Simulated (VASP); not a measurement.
Consider the following.

```
CELL_PARAMETERS angstrom
      0.00000     2.57000     2.57000
      2.57000     0.00000     2.57000
      2.57000     2.57000     0.00000
ATOMIC_POSITIONS crystal
  Li 0.00973 0.99027 0.00973
  Cl 0.50000 0.50000 0.50000
```

The numbers are results of PBE GGA, VASP's PBE PAW potentials (set 64) (plane waves; VASP), not measurements. Settings: 600 eV cut-off, 8×8×8 Γ-centred mesh, Gaussian smearing of 0.050 eV, potentials Li_sv Cl.

**Question.** Estimate the energy per atom (σ→0), band gap (on the k-mesh) with the smallest direct gap where there is one.

**Answer.** 
| Property | Value |
|---|---|
| band gap (on the k-mesh) | 6.30 eV |
| smallest direct gap (on the k-mesh) | 6.30 eV |
| energy per atom (σ→0) | -3.693 eV/atom |

Total energies compare only between runs with the same potentials, cut-off and functional.

The compound is LiCl in the rock salt structure. This cell was strained or had an atom moved on purpose.
